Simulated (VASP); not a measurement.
A VASP calculation is set up with these files.

File POSCAR:
```
TiS2
1
    1.7050000000    -2.9531470000     0.0000000000
    1.7050000000     2.9531470000     0.0000000000
    0.0000000000     0.0000000000     5.7000000000
Ti S
1 2
Direct
  0.0000000000   0.0000000000   0.0000000000
  0.3333330000   0.6666670000   0.2500000000
  0.6666670000   0.3333330000   0.7500000000
```

File KPOINTS:
```
Automatic mesh
0
Gamma
8 8 4
0 0 0
```

INCAR:
```
SYSTEM = TiS2
PREC = Accurate
ENCUT = 400
EDIFF = 1E-6
NELM = 6
ALGO = Normal
LREAL = .FALSE.
LASPH = .TRUE.
ISMEAR = 1
SIGMA = 0.1
GGA = PE
LMAXMIX = 4
LWAVE = .FALSE.
LCHARG = .FALSE.
ISIF = 2
```

POTCAR, in this order: Ti_sv S (PBE.64 set). Program: vasp_std.

Output of the run:

File standard output:
```
 POSCAR found type information on POSCAR TiS
 POSCAR found :  2 types and       3 ions
 Reading from existing POTCAR
 Reading from existing POTCAR
 LDA part: xc-table for (Slater+PW92), standard interpolation
 POSCAR, INCAR and KPOINTS ok, starting setup
 WAVECAR not read
 entering main loop
       N       E                     dE             d eps       ncg     rms          rms(c)
DAV:   1     0.181521223845E+03    0.18152E+03   -0.10450E+04  1120   0.127E+03
DAV:   2    -0.642330802825E+01   -0.18794E+03   -0.18563E+03  1272   0.346E+02
DAV:   3    -0.233207223007E+02   -0.16897E+02   -0.16159E+02  1720   0.989E+01
DAV:   4    -0.237422748104E+02   -0.42155E+00   -0.42134E+00  1512   0.160E+01
DAV:   5    -0.237588608605E+02   -0.16586E-01   -0.16586E-01  1760   0.265E+00    0.147E+01
DAV:   6    -0.210696318397E+02    0.26892E+01   -0.42910E+01  1536   0.524E+01

 -----------------------------------------------------------------------------
|                                                                             |
|           W    W    AA    RRRRR   N    N  II  N    N   GGGG   !!!           |
|           W    W   A  A   R    R  NN   N  II  NN   N  G    G  !!!           |
|           W    W  A    A  R    R  N N  N  II  N N  N  G       !!!           |
|           W WW W  AAAAAA  RRRRR   N  N N  II  N  N N  G  GGG   !            |
|           WW  WW  A    A  R   R   N   NN  II  N   NN  G    G                |
|           W    W  A    A  R    R  N    N  II  N    N   GGGG   !!!           |
|                                                                             |
|     The electronic self-consistency was not achieved in the given           |
|     number of steps (NELM). The forces and other quantities evaluated       |
|     might not be reliable so examine the results carefully. If you find     |
|     spurious results, we suggest increasing NELM, if you were close to      |
|     convergence or switching to a different ALGO or adjusting the           |
|     density mixing parameters otherwise.                                    |
|                                                                             |
 -----------------------------------------------------------------------------

   1 F= -.21069632E+02 E0= -.21069652E+02  d E =0.610302E-04
```

**OUTCAR**
```
------------------------ aborting loop EDIFF was not reached (unconverged)  ----------------------------
  FORCE on cell =-STRESS in cart. coord.  units (eV):
  Direction    XX          YY          ZZ          XY          YZ          ZX
  --------------------------------------------------------------------------------------
  Total       26.5563641     26.5563708     38.3876692      0.0000000      0.0000000      0.0000000
  in kB      741.2503241    741.2505114   1071.4897626      0.0000000      0.0000000      0.0000000
  external PRESSURE =     851.3301993 kB  Pullay stress =       0.0000000 kB
  volume of cell :       57.40
      direct lattice vectors                 reciprocal lattice vectors
     1.705000000 -2.953147000  0.000000000     0.293255132 -0.169310908  0.000000000
     1.705000000  2.953147000  0.000000000     0.293255132  0.169310908  0.000000000
     0.000000000  0.000000000  5.700000000     0.000000000  0.000000000  0.175438596
  FREE ENERGIE OF THE ION-ELECTRON SYSTEM (eV)
  ---------------------------------------------------
  free  energy   TOTEN  =       -21.0696318397 eV

  energy  without entropy=      -21.0696928699  energy(sigma->0) =      -21.06965218
```
(Selected blocks of OUTCAR.)

Q: Read the log: what went wrong, and how is it fixed?

A: The cause: NELM is too small, so the electronic loop ends before EDIFF is met. Convergence was not reached. Against the sound run, the energy per atom (σ→0) decreases by 0.384 eV/atom; the pressure goes up by 84.86 GPa. To mend it, set NELM = 100.

The mended run (PBE GGA, plane waves, VASP's PBE PAW potentials (set 64)) converges, and its OSZICAR ends with
```
   1 F= -.19918082E+02 E0= -.19918297E+02  d E =0.645317E-03
```

The compound is TiS2 in the 1T layered structure. The cell was not relaxed at this level.
